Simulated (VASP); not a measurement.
Computed with PBE GGA, VASP's PBE PAW potentials (set 64) (plane waves; VASP 6.6.1).

A VASP calculation is set up with these files.

KPOINTS:
```
Automatic mesh
0
Gamma
10 10 10
0 0 0
```

**POSCAR**
```
Fe3Si
1.0
  0.0000000000   2.8001574865   2.8001574865
  2.8001574865   0.0000000000   2.8001574865
  2.8001574865   2.8001574865   0.0000000000
Fe Si
3 1
direct
  0.7500000000   0.7500000000   0.7500000000
  0.2500000000   0.2500000000   0.2500000000
  0.5000000000   0.5000000000   0.5000000000
  0.0000000000   0.0000000000   0.0000000000
```

INCAR:
```
# general
SYSTEM  = Fe3Si
PREC    = Accurate
ENCUT   = 400   # plane-wave cut-off (eV)
LREAL   = .FALSE.   # projection in real space or not
LASPH   = .TRUE.

# electronic loop
EDIFF   = 1E-6   # SCF stop (eV)
NELM    = 100
ALGO    = Normal   # blocked Davidson
LMAXMIX = 4   # l cut-off of mixed one-centre charges

# smearing
ISMEAR  = 0
SIGMA   = 0.05

# functional
GGA     = PE

# spin
ISPIN   = 2   # spin-polarised

# ions
ISIF    = 2

# output
LWAVE   = .FALSE.
LCHARG  = .FALSE.
LORBIT  = 11   # lm-projected
```

POTCAR, in this order: Fe Si (PBE.64 set). Program: vasp_std. The INCAR's line for the spin-polarised start is left out here.

Output

OSZICAR:
```
       N       E                     dE             d eps       ncg     rms          rms(c)
DAV:   1     0.164334851418E+03    0.16433E+03   -0.10038E+04  3948   0.129E+03
DAV:   2    -0.259816787620E+02   -0.19032E+03   -0.18012E+03  3953   0.311E+02
DAV:   3    -0.350963670679E+02   -0.91147E+01   -0.82582E+01  4494   0.872E+01
DAV:   4    -0.354013752299E+02   -0.30501E+00   -0.30168E+00  5062   0.146E+01
DAV:   5    -0.354111088745E+02   -0.97336E-02   -0.97163E-02  5022   0.223E+00    0.226E+01
DAV:   6    -0.331142025430E+02    0.22969E+01   -0.48635E+01  4988   0.109E+02    0.173E+01
DAV:   7    -0.328151346524E+02    0.29907E+00   -0.12200E+01  5039   0.827E+01    0.177E+01
DAV:   8    -0.314994008668E+02    0.13157E+01   -0.57771E+00  5394   0.493E+01    0.550E+00
DAV:   9    -0.314531712068E+02    0.46230E-01   -0.44309E-01  5559   0.117E+01    0.266E+00
DAV:  10    -0.314507864982E+02    0.23847E-02   -0.84228E-02  4737   0.423E+00    0.140E+00
DAV:  11    -0.314535046575E+02   -0.27182E-02   -0.13174E-02  5809   0.170E+00    0.812E-01
DAV:  12    -0.314534095315E+02    0.95126E-04   -0.24884E-03  5659   0.114E+00    0.491E-01
DAV:  13    -0.314531638742E+02    0.24566E-03   -0.12704E-03  6051   0.755E-01    0.162E-01
DAV:  14    -0.314531640776E+02   -0.20346E-06   -0.25001E-04  5574   0.197E-01    0.412E-02
DAV:  15    -0.314531717137E+02   -0.76361E-05   -0.34471E-05  5470   0.116E-01    0.205E-02
DAV:  16    -0.314531701609E+02    0.15528E-05   -0.54982E-06  4627   0.368E-02    0.849E-03
DAV:  17    -0.314531697382E+02    0.42277E-06   -0.93314E-07  2530   0.118E-02
   1 F= -.31453170E+02 E0= -.31451383E+02  d E =-.357381E-02  mag=     5.1005
```

**OUTCAR**
```
------------------------ aborting loop because EDIFF is reached ----------------------------------------
  FORCE on cell =-STRESS in cart. coord.  units (eV):
  Direction    XX          YY          ZZ          XY          YZ          ZX
  --------------------------------------------------------------------------------------
  Total       -0.0179671     -0.0179671     -0.0179671     -0.0000000     -0.0000000      0.0000000
  in kB       -0.6555567     -0.6555567     -0.6555567     -0.0000000     -0.0000000      0.0000000
  external PRESSURE =      -0.6555567 kB  Pullay stress =       0.0000000 kB
  volume of cell :       43.91
      direct lattice vectors                 reciprocal lattice vectors
     0.000000000  2.800157486  2.800157486    -0.178561385  0.178561385  0.178561385
     2.800157486  0.000000000  2.800157486     0.178561385 -0.178561385  0.178561385
     2.800157486  2.800157486  0.000000000     0.178561385  0.178561385 -0.178561385
 POSITION                                       TOTAL-FORCE (eV/Angst)
 -----------------------------------------------------------------------------------
      4.20024      4.20024      4.20024        -0.000000     -0.000000      0.000000
      1.40008      1.40008      1.40008         0.000000      0.000000      0.000000
      2.80016      2.80016      2.80016         0.000000      0.000000     -0.000000
      0.00000      0.00000      0.00000         0.000000      0.000000     -0.000000
 -----------------------------------------------------------------------------------
    total drift:                                0.000000      0.000000      0.000000
  FREE ENERGIE OF THE ION-ELECTRON SYSTEM (eV)
  ---------------------------------------------------
  free  energy   TOTEN  =       -31.4531697382 eV

  energy  without entropy=      -31.4495959274  energy(sigma->0) =      -31.45138283

 total charge

# of ion       s       p       d       tot
------------------------------------------
    1        0.442   0.583   6.464   7.489
    2        0.442   0.583   6.464   7.489
    3        0.483   0.572   6.259   7.314
    4        0.712   0.895   0.000   1.607
--------------------------------------------------
tot          2.079   2.632  19.187  23.898

 magnetization (x)

# of ion       s       p       d       tot
------------------------------------------
    1       -0.010  -0.029   1.373   1.334
    2       -0.010  -0.029   1.373   1.334
    3       -0.003  -0.025   2.546   2.518
    4        0.001  -0.047   0.000  -0.046
--------------------------------------------------
tot         -0.023  -0.130   5.292   5.140
```
(Selected blocks of OUTCAR.)

The run has a spin-polarised start.

The structure comes from a computed database's Fe3Si entry (Fm-3m); how it stands against other phases isn't given here. It was relaxed first.
